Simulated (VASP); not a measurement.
Method: rev-vdW-DF2, VASP's PBE PAW potentials (set 64) (plane waves; VASP).

The input files of a VASP run:

### INCAR
```
SYSTEM = Ru
PREC = Accurate
ENCUT = 520
EDIFF = 1E-7
NELM = 100
ALGO = Normal
LREAL = .FALSE.
LASPH = .TRUE.
ISMEAR = 0
SIGMA = 0.05
GGA = MK
PARAM1 = 0.1234568
PARAM2 = 0.7114
ZAB_VDW = -1.8867
LUSE_VDW = .TRUE.
AGGAC = 0.0
LMAXMIX = 4
LWAVE = .FALSE.
LCHARG = .FALSE.
LORBIT = 11
ICHARG = 11
```

File KPOINTS:
```
k-points along high-symmetry lines
10
Line-mode
Reciprocal
  0.000000   0.000000   0.000000 ! GAMMA
 -0.000000   0.500000   0.000000 ! M

 -0.000000   0.500000   0.000000 ! M
 -0.333333   0.666667   0.000000 ! K

 -0.333333   0.666667   0.000000 ! K
  0.000000   0.000000   0.000000 ! GAMMA

  0.000000   0.000000   0.000000 ! GAMMA
  0.000000   0.000000   0.500000 ! A

  0.000000   0.000000   0.500000 ! A
 -0.000000   0.500000   0.500000 ! L

 -0.000000   0.500000   0.500000 ! L
 -0.333333   0.666667   0.500000 ! H

 -0.333333   0.666667   0.500000 ! H
  0.000000   0.000000   0.500000 ! A

 -0.000000   0.500000   0.500000 ! L
 -0.000000   0.500000   0.000000 ! M

 -0.333333   0.666667   0.500000 ! H
 -0.333333   0.666667   0.000000 ! K
```

POSCAR:
```
Ru
1
    1.3547151296    -2.3464355899     0.0000000000
    1.3547151296     2.3464355899    -0.0000000000
   -0.0000000000    -0.0000000000     4.2715259409
Ru
2
Direct
  0.3333330000   0.6666670000   0.2500000000
  0.6666670000   0.3333330000   0.7500000000
```

POTCAR, in this order: Ru_pv (PBE.64 set). Program: vasp_std. Read from the step before: CHGCAR.

The run wrote:

File OSZICAR:
```
       N       E                     dE             d eps       ncg     rms          rms(c)
DAV:   1     0.293643772938E+03    0.29364E+03   -0.18323E+04  3240   0.173E+03
DAV:   2    -0.693352777359E+01   -0.30058E+03   -0.29434E+03  3438   0.497E+02
DAV:   3    -0.134055777021E+02   -0.64720E+01   -0.62135E+01  3422   0.773E+01
DAV:   4    -0.134799370968E+02   -0.74359E-01   -0.74131E-01  4288   0.711E+00
DAV:   5    -0.134809539023E+02   -0.10168E-02   -0.10167E-02  3688   0.700E-01
DAV:   6    -0.134809956846E+02   -0.41782E-04   -0.41780E-04  4702   0.910E-02
DAV:   7    -0.134809960071E+02   -0.32252E-06   -0.32240E-06  3194   0.708E-03
DAV:   8    -0.134809960099E+02   -0.28681E-08   -0.36933E-08  2204   0.683E-04
   1 F= -.13480996E+02 E0= -.13479371E+02  d E =-.324984E-02
```

### OUTCAR
```
 val. band max:       13.1575788115   @ k =   0.0000   0.0000   0.1667

 cond. band min:      13.1962749298   @ k =   0.0000   0.1667   0.5000



 k-point     1 :       0.0000    0.0000    0.0000
  band No.  band energies     occupation
      1     -30.8895      2.00000
      2     -29.9580      2.00000
      3     -29.9580      2.00000
      4     -29.7841      2.00000
      5     -29.7841      2.00000
      6     -29.7356      2.00000
      7       4.7596      2.00000
      8       6.5392      2.00000
      9      10.1290      2.00000
     10      10.1290      2.00000
     11      10.3449      2.00000
     12      10.8168      2.00000
     13      10.8168      2.00000
     14      11.3105      2.00000
     15      11.3105      2.00000
     16      13.9135      0.00000
     17      13.9135      0.00000
     18      14.1335      0.00000

 k-point     2 :       0.0000    0.0556    0.0000
  band No.  band energies     occupation
      1     -30.8789      2.00000
      2     -29.9802      2.00000
      3     -29.9656      2.00000
      4     -29.8075      2.00000
      5     -29.7871      2.00000
      6     -29.7406      2.00000
      7       4.8747      2.00000
      8       6.6273      2.00000
      9       9.8944      2.00000
     10      10.2217      2.00000
     11      10.5522      2.00000
     12      10.7668      2.00000
     13      10.9020      2.00000
     14      11.2013      2.00000
     15      11.2393      2.00000
     16      12.9066      2.00000
     17      13.9587      0.00000
     18      15.2934      0.00000

 k-point     3 :       0.0000    0.1111    0.0000
  band No.  band energies     occupation
      1     -30.8478      2.00000
      2     -30.0444      2.00000
      3     -29.9872      2.00000
      4     -29.8740      2.00000
      5     -29.7960      2.00000
      6     -29.7556      2.00000
      7       5.2073      2.00000
      8       6.8686      2.00000
      9       9.5490      2.00000
     10      10.4951      2.00000
...
```

The density is held fixed in this step and the k-points lie only along high-symmetry lines, which don't sample the whole Brillouin zone, so the total energy and stress printed here aren't those of the crystal.

The crystal is Ru in the hcp structure, a metal. The "val. band max" and "cond. band min" in OUTCAR are only the sampled levels nearest the Fermi level, and their spacing is no band gap. It was relaxed first.
